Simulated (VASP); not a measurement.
Input:

```xyz
4
Lattice="3.5104 0.0000 0.0000 0.0000 3.5104 0.0000 0.0000 0.0000 3.5104" Properties=species:S:1:pos:R:3 pbc="T T T"
Fe     0.0000     0.0000     0.0000
Ni     0.0000     1.7552     1.7552
Ni     1.7552     0.0000     1.7552
Ni     1.7552     1.7552     0.0000
```

Level of theory: PBE GGA, VASP's PBE PAW potentials (set 64) (plane waves; VASP). Run with 300 eV cut-off, 6×6×6 Γ-centred mesh, Fermi-Dirac smearing of 0.10 eV, potentials Fe Ni.

At this cut-off the stress carries a Pulay error, which pulls relaxed volumes low. Energy and stress use the plane-wave basis of the starting cell. The run has a spin-polarised start.

**Question.** The ions, cell shape and volume are relaxed. Give the cell that the relaxation ends in.

**Answer.** 
```xyz
4
Lattice="3.5413 0.0000 0.0000 0.0000 3.5413 0.0000 0.0000 0.0000 3.5413" Properties=species:S:1:pos:R:3 pbc="T T T"
Fe     0.0000     0.0000     0.0000
Ni     0.0000     1.7707     1.7707
Ni     1.7707     0.0000     1.7707
Ni     1.7707     1.7707     0.0000
```
Space group Pm-3m (221), at a tolerance of 0.03 Å. The cell ends with 4.88 μB, on the sites 2.91 0.67 0.67 0.67 μB.

**Question.** How do energy and volume change from the first to the last step?

**Answer.** The energy (σ→0) changes by -4.9 meV/atom and the volume by +2.7 %, in 3 ionic steps.

| step | E(σ→0) (eV) | max force (eV/Å) | pressure (GPa) | volume (Å³) |
|---|---|---|---|---|
| 1 | -25.0236 | 0.000 | 5.77 | 43.26 |
| 2 | -25.0175 | 0.000 | -5.65 | 45.74 |
| 3 | -25.0430 | 0.000 | 0.00 | 44.41 |

The structure comes from a computed database's FeNi3 entry; how it stands against other phases isn't given here. This run relaxes it. Symmetry was kept, so distortions that lower it aren't found. The run is one of a series of settings (EDIFFG = -0.01, IBRION = 2, ISIF = 3, NSW = 50 against the base run), some of them coarse on purpose.
